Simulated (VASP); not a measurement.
OSZICAR of a VASP run on HgO (space group P3_221):

**OSZICAR**
```
       N       E                     dE             d eps       ncg     rms          rms(c)
DAV:   1     0.396684782946E+03    0.39668E+03   -0.25177E+04   128   0.135E+03
DAV:   2     0.176466165299E+01   -0.39492E+03   -0.38543E+03   152   0.377E+02
DAV:   3    -0.235093937332E+02   -0.25274E+02   -0.25122E+02   144   0.968E+01
DAV:   4    -0.238084493197E+02   -0.29906E+00   -0.29894E+00   136   0.114E+01
DAV:   5    -0.238118911562E+02   -0.34418E-02   -0.34412E-02   144   0.101E+00    0.220E+01
DAV:   6    -0.189516005643E+02    0.48603E+01   -0.24478E+01   168   0.481E+01    0.146E+01
DAV:   7    -0.187930527688E+02    0.15855E+00   -0.29151E+00   128   0.121E+01    0.867E+00
DAV:   8    -0.187477450663E+02    0.45308E-01   -0.96082E-01   136   0.571E+00    0.192E+00
DAV:   9    -0.186865069733E+02    0.61238E-01   -0.21976E-01   160   0.312E+00    0.415E-01
DAV:  10    -0.186875552022E+02   -0.10482E-02   -0.21768E-02   136   0.917E-01    0.174E-01
DAV:  11    -0.186876553167E+02   -0.10011E-03   -0.11997E-03   136   0.203E-01    0.882E-02
DAV:  12    -0.186876565447E+02   -0.12280E-05   -0.34807E-04   136   0.120E-01    0.201E-02
DAV:  13    -0.186876586299E+02   -0.20852E-05   -0.19163E-05   128   0.299E-02    0.585E-03
DAV:  14    -0.186876598294E+02   -0.11995E-05   -0.18806E-06    96   0.925E-03    0.395E-03
DAV:  15    -0.186876596631E+02    0.16627E-06   -0.24636E-07    64   0.353E-03
   1 F= -.18687660E+02 E0= -.18687660E+02  d E =-.543763E-20
```

Question: Which electronic solver shows in the log?

Answer: It is blocked Davidson (ALGO = Normal, or the opening steps of other solvers). The INCAR had ALGO = Normal.

Question: Can the final energy be trusted as converged?

Answer: The run converged. It stopped with EDIFF = 1E-6, NELM = 100 (PBEsol GGA, plane waves, VASP's PBE PAW potentials (set 64)).

The structure comes from a computed database's HgO entry (P3_221); how it stands against other phases isn't given here. The cell was not relaxed at this level. The k-mesh is coarse (spacing up to 0.97 per Å, 2π included), so the numbers may not be converged in it. The run is one of a series of settings (KPOINTS 2×2×1 Γ-centred mesh against the base run), some of them coarse on purpose.
